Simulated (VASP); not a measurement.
# CrN (Pm-3m) in VASP: further runs

CrN is run at these levels: PBE+U; tasks: single point.

Everything below comes from runs of VASP 6.6.1. Logs are shortened: lines on timing, memory, paths and dates and some standing lists are left out, and cuts for length are marked.

## (1) The cell of the first run

The structure is cubic, space group Pm-3m (No. 221). The conventional cell has a = 2.606 Å, b = 2.606 Å, c = 2.606 Å, α = 90.00°, β = 90.00°, γ = 90.00°. Cr (site symmetry m-3m) has 8 N at 2.26 Å and 6 Cr at 2.61 Å within 3.0 Å. N (site symmetry m-3m) has 8 Cr at 2.26 Å and 6 N at 2.61 Å within 3.0 Å.

## (2) Single point, PBE+U, collinear spin, ferromagnetic start

Contents of INCAR:

```
ALGO = Normal
EDIFF = 1E-6
ENCUT = 600
GGA = PE
GGA_COMPAT = F
ISIF = 2
ISMEAR = 0
ISPIN = 2
LASPH = T
LCHARG = F
LDAU = T
LDAUJ = 0 0
LDAUL = 2 -1
LDAUPRINT = 1
LDAUTYPE = 2
LDAUU = 7 0
LMAXMIX = 4
LORBIT = 11
LREAL = F
LWAVE = F
MAGMOM = 0.52 0.39
NBANDS = 20
NELM = 200
PREC = Accurate
SIGMA = 0.05
```

Contents of KPOINTS:

```
k-points
0
Gamma
  7 7 7
```

Contents of POSCAR:

```
CrN
1.0
    2.6064777300      0.0000000000      0.0000000000
    0.0000000000      2.6064777300      0.0000000000
    0.0000000000      0.0000000000      2.6064777300
Cr N
1 1
Direct
    0.0000000000      0.0000000000      0.0000000000
    0.5000000000      0.5000000000      0.5000000000
```

Potentials or basis: VASP PAW PBE potentials, release 64 (Cr_pv, N).

Command:

```console
$ cat potpaw_PBE.64/Cr_pv/POTCAR potpaw_PBE.64/N/POTCAR > POTCAR
$ mpirun -np 1 vasp_std > vasp.out
```

OUTCAR:

```text
EDIFF = 1E-6
   ENCUT = 600
   GGA = PE
   ISIF = 2
   ISMEAR = 0
   ISPIN = 2
   LASPH = T
   LORBIT = 11
   LREAL = F
   NELM = 200
   PREC = Accurate

 ion  position               nearest neighbor table
   1  0.000  0.000  0.000-   2 2.26   2 2.26   2 2.26   2 2.26   2 2.26   2 2.26   2 2.26   2 2.26

   2  0.500  0.500  0.500-   1 2.26   1 2.26   1 2.26   1 2.26   1 2.26   1 2.26   1 2.26   1 2.26

  LATTYP: Found a simple cubic cell.
 ALAT       =     2.6064777300

  Lattice vectors:

 A1 = (   2.6064777300,   0.0000000000,   0.0000000000)
 A2 = (   0.0000000000,   2.6064777300,   0.0000000000)
 A3 = (   0.0000000000,   0.0000000000,   2.6064777300)

Analysis of symmetry for initial positions (statically):
=====================================================================
 Subroutine PRICEL returns:
 Original cell was already a primitive cell.

 Routine SETGRP: Setting up the symmetry group for a
 simple cubic supercell.

 Subroutine GETGRP returns: Found 48 space group operations
 (whereof 48 operations were pure point group operations)
 out of a pool of 48 trial point group operations.

The static configuration has the point symmetry O_h .

Analysis of symmetry for dynamics (positions and initial velocities):
=====================================================================
 Subroutine PRICEL returns:
 Original cell was already a primitive cell.

 Routine SETGRP: Setting up the symmetry group for a
 simple cubic supercell.

 Subroutine GETGRP returns: Found 48 space group operations
 (whereof 48 operations were pure point group operations)
 out of a pool of 48 trial point group operations.

The dynamic configuration has the point symmetry O_h .

Analysis of structural, dynamic, and magnetic symmetry:
=====================================================================
 Subroutine PRICEL returns:
 Original cell was already a primitive cell.

 Routine SETGRP: Setting up the symmetry group for a
 simple cubic supercell.

 Subroutine GETGRP returns: Found 48 space group operations
 (whereof 48 operations were pure point group operations)
 out of a pool of 48 trial point group operations.

The overall configuration has the point symmetry O_h .

 Subroutine INISYM returns: Found 48 space group operations
 (whereof 48 operations are pure point group operations),
 and found     1 'primitive' translations

----------------------------------------------------------------------------------------

                                     Primitive cell

  volume of cell :      17.7077

  direct lattice vectors                    reciprocal lattice vectors
     2.606477730  0.000000000  0.000000000     0.383659522  0.000000000  0.000000000
     0.000000000  2.606477730  0.000000000     0.000000000  0.383659522  0.000000000
     0.000000000  0.000000000  2.606477730     0.000000000  0.000000000  0.383659522

  length of vectors
     2.606477730  2.606477730  2.606477730     0.383659522  0.383659522  0.383659522

  position of ions in fractional coordinates (direct lattice)
     0.000000000  0.000000000  0.000000000
     0.500000000  0.500000000  0.500000000

  ion indices of the primitive-cell ions
   primitive index   ion index
                 1           1
                 2           2

----------------------------------------------------------------------------------------

 KPOINTS: k-points

Automatic generation of k-mesh.
[... 68 lines left out ...]
   ISYM   =      2    0-nonsym 1-usesym 2-fastsym
   POTIM  = 0.5000    time-step for ionic-motion
   TEBEG  =    0.0;   TEEND  =   0.0 temperature during run
   PSTRESS=    0.0 pullay stress
   NELECT =      17.0000    total number of electrons
   NUPDOWN=      -1.0000    fix difference up-down
   EMIN   =  10.00;   EMAX   =-10.00  energy-range for DOS
   EFERMI =   0.00;   METHOD = LEGACY
   ISMEAR =     0;   SIGMA  =   0.05  broadening in eV -4-tet -1-fermi 0-gaus
   EFERMI_NEDOS =   21; number of points for ismear=-14 and -15
   IALGO  =     38    algorithm
   IMIX   =      4    mixing-type and parameters
     AMIX     =   0.40;   BMIX     =  1.00
     AMIX_MAG =   1.60;   BMIX_MAG =  1.00
  volume/ion in A,a.u.               =       8.85        59.75
  Fermi-wavevector in a.u.,A,eV,Ry     =   1.614992  3.051893 35.486717  2.608200
  Thomas-Fermi vector in A             =   2.709812
   LORBIT       =     11    0 simple, 1 ext, 2 COOP (PROOUT), +10 PAW based schemes
 LDA+U is selected, type is set to LDAUTYPE =  2
   angular momentum for each species LDAUL =     2   -1
   U (eV)           for each species LDAUU =   7.0  0.0
   J (eV)           for each species LDAUJ =   0.0  0.0
   GGA     = PE    functional components
   LHFCALC =     F    Hartree Fock is set to
   AEXX    =    0.0000 exact exchange contribution
   IVDW    =     0    specifies the selected vdW correction
   LEPSILON=     F    determine dielectric tensor
   LRPA    =     F    only Hartree local field effects (RPA)
 spin polarized calculation
 Gauss-broadening in eV      SIGMA  =   0.05
  energy-cutoff  :      600.00
  volume of cell :       17.71
 maximum number of plane-waves:       619
 NGX is ok and might be reduce to    24
   NGX = 11   NGY = 11   NGZ = 11

atom =   1  type =  1  l = 2

 onsite density matrix

spin component  1

  0.7202  0.0000 -0.0000 -0.0000 -0.0000
  0.0000  0.7202  0.0000 -0.0000  0.0000
 -0.0000  0.0000  0.9230  0.0000 -0.0000
 -0.0000 -0.0000  0.0000  0.7202 -0.0000
 -0.0000  0.0000 -0.0000 -0.0000  0.9230

spin component  2

  0.0815 -0.0000 -0.0000  0.0000  0.0000
 -0.0000  0.0815 -0.0000  0.0000  0.0000
 -0.0000 -0.0000  0.0199  0.0000 -0.0000
  0.0000  0.0000  0.0000  0.0815 -0.0000
  0.0000  0.0000 -0.0000 -0.0000  0.0199

 occupancies and eigenvectors

  o =  0.0199  v =  0.0000  0.0000  0.0000  0.0000  0.0000  0.0000  0.0000  0.9999 -0.0000  0.0163      0.0000  0.0000  0.0000  0.0000  0.0000  0.0000  0.0000  0.0000  0.0000  0.0000
  o =  0.0199  v =  0.0000  0.0000  0.0000  0.0000  0.0000 -0.0000 -0.0000 -0.0163  0.0000  0.9999      0.0000  0.0000  0.0000  0.0000  0.0000  0.0000  0.0000  0.0000  0.0000  0.0000
  o =  0.0815  v =  0.0000  0.0000  0.0000  0.0000  0.0000 -1.0000 -0.0058  0.0000  0.0058 -0.0000      0.0000  0.0000  0.0000  0.0000  0.0000  0.0000  0.0000  0.0000  0.0000  0.0000
  o =  0.0815  v =  0.0000  0.0000  0.0000  0.0000  0.0000  0.0082 -0.6669  0.0000  0.7451 -0.0000      0.0000  0.0000  0.0000  0.0000  0.0000  0.0000  0.0000  0.0000  0.0000  0.0000
  o =  0.0815  v =  0.0000  0.0000  0.0000  0.0000  0.0000 -0.0005  0.7451  0.0000  0.6670 -0.0000      0.0000  0.0000  0.0000  0.0000  0.0000  0.0000  0.0000  0.0000  0.0000  0.0000
  o =  0.7202  v =  1.0000  0.0000  0.0000  0.0000  0.0000  0.0000  0.0000  0.0000  0.0000  0.0000      0.0000  0.0000  0.0000  0.0000  0.0000  0.0000  0.0000  0.0000  0.0000  0.0000
  o =  0.7202  v =  0.0000  0.5327 -0.0000  0.8463  0.0000  0.0000  0.0000  0.0000  0.0000  0.0000      0.0000  0.0000  0.0000  0.0000  0.0000  0.0000  0.0000  0.0000  0.0000  0.0000
  o =  0.7202  v =  0.0000  0.8463  0.0000 -0.5327 -0.0000  0.0000  0.0000  0.0000  0.0000  0.0000      0.0000  0.0000  0.0000  0.0000  0.0000  0.0000  0.0000  0.0000  0.0000  0.0000
  o =  0.9230  v =  0.0000 -0.0000 -0.9999 -0.0000  0.0172  0.0000  0.0000  0.0000  0.0000  0.0000      0.0000  0.0000  0.0000  0.0000  0.0000  0.0000  0.0000  0.0000  0.0000  0.0000
  o =  0.9230  v =  0.0000 -0.0000  0.0172 -0.0000  0.9999  0.0000  0.0000  0.0000  0.0000  0.0000      0.0000  0.0000  0.0000  0.0000  0.0000  0.0000  0.0000  0.0000  0.0000  0.0000

 number of electron      17.0000005 magnetization       3.0691320

 Free energy of the ion-electron system (eV)
  ---------------------------------------------------
  ext. energy  EPLUGINS =         0.00000000
  ---------------------------------------------------
  free energy    TOTEN  =       -12.31993056 eV

  energy without entropy =      -12.31692134  energy(sigma->0) =      -12.31842595

 E-fermi :   9.6488     XC(G=0): -13.3265

 val. band max:        9.6148185688   @ k =   0.2857   0.2857   0.1429
 cond. band min:       9.6508328134   @ k =   0.4286   0.2857   0.1429
 fundamental gap:      0.0360142446
 Fermi energy:         9.6488447433

 spin component 1

 k-point     1 :       0.0000    0.0000    0.0000
  band No.  band energies     occupation
      1     -33.5970      1.00000
      2     -33.5970      1.00000
      3     -33.5970      1.00000
      4      -6.4433      1.00000
      5       3.7797      1.00000
      6       3.7797      1.00000
[... 436 lines left out ...]
      6       2.9160      1.00000
[... 12 lines left out ...]
     19      34.0678      0.00000
     20      34.1941      0.00000
 Fermi energy:         9.6488447433

 spin component 2

 k-point     1 :       0.0000    0.0000    0.0000
  band No.  band energies     occupation
      1     -29.8662      1.00000
      2     -29.8662      1.00000
      3     -29.8662      1.00000
      4      -7.0612      1.00000
      5       8.8625      1.00000
      6       8.8625      1.00000
[... 449 lines left out ...]
     19      35.8314      0.00000
     20      36.3889      0.00000

------------------------ aborting loop because EDIFF is reached ----------------------------------------

  FORCE on cell =-STRESS in cart. coord.  units (eV):
  Direction    XX          YY          ZZ          XY          YZ          ZX
  --------------------------------------------------------------------------------------
  -------------------------------------------------------------------------------------
  Total        3.2900286      3.2900286      3.2900286      0.0000000      0.0000000      0.0000000
  in kB      297.6790057    297.6790057    297.6790057      0.0000000      0.0000000      0.0000000
  external PRESSURE =     297.6790057 kB  Pullay stress =       0.0000000 kB

 VOLUME and BASIS-vectors are now :
 -----------------------------------------------------------------------------
  energy-cutoff  :      600.00
  volume of cell :       17.71
      direct lattice vectors                 reciprocal lattice vectors
     2.606477730  0.000000000  0.000000000     0.383659522  0.000000000  0.000000000
     0.000000000  2.606477730  0.000000000     0.000000000  0.383659522  0.000000000
     0.000000000  0.000000000  2.606477730     0.000000000  0.000000000  0.383659522

 POSITION                                       TOTAL-FORCE (eV/Angst)
 -----------------------------------------------------------------------------------
      0.00000      0.00000      0.00000         0.000000      0.000000      0.000000
      1.30324      1.30324      1.30324         0.000000      0.000000      0.000000
 -----------------------------------------------------------------------------------
    total drift:                                0.000000      0.000000     -0.000000

  FREE ENERGIE OF THE ION-ELECTRON SYSTEM (eV)
  ---------------------------------------------------
  free  energy   TOTEN  =       -12.3199305584 eV

  energy  without entropy=      -12.3169213427  energy(sigma->0) =      -12.31842595

 total charge

# of ion       s       p       d       tot
------------------------------------------
    1        0.256   6.271   4.261  10.788
    2        1.282   2.356   0.000   3.638
--------------------------------------------------
tot          1.539   8.626   4.261  14.426

 magnetization (x)

# of ion       s       p       d       tot
------------------------------------------
    1        0.041   0.040   3.708   3.789
    2       -0.017  -0.630   0.000  -0.647
--------------------------------------------------
tot          0.023  -0.590   3.708   3.141
```

Wall time 38 s (1 thread of AMD EPYC 7R43 (Zen 3), shared host); peak memory 0.12 GiB.

Results:

* Free energy: -12.3199 eV
* Pressure: 29.8 GPa
* Net moment: 3.07 μB per cell
* Site moments: Cr +3.79; N -0.65 μB
* Valence electrons inside the program's atomic spheres: Cr 10.79; N 3.64

Eigenvalues of the final occupation matrices:
| site | spin | trace | eigenvalues |
| --- | --- | --- | --- |
| site 1 d | 1 | 4.01 | 0.72 0.72 0.72 0.92 0.92 |
| site 1 d | 2 | 0.28 | 0.02 0.02 0.08 0.08 0.08 |

Caveat: the cell stands under pressure; an empty level that is flat over the whole mesh marks a ghost state of the potentials, not a band; a cell with one magnetic atom can't hold antiferromagnetic order, which such compounds often take. The state reached can hang on the start; a lower one may exist.

(Continued in part 2 of 2.)
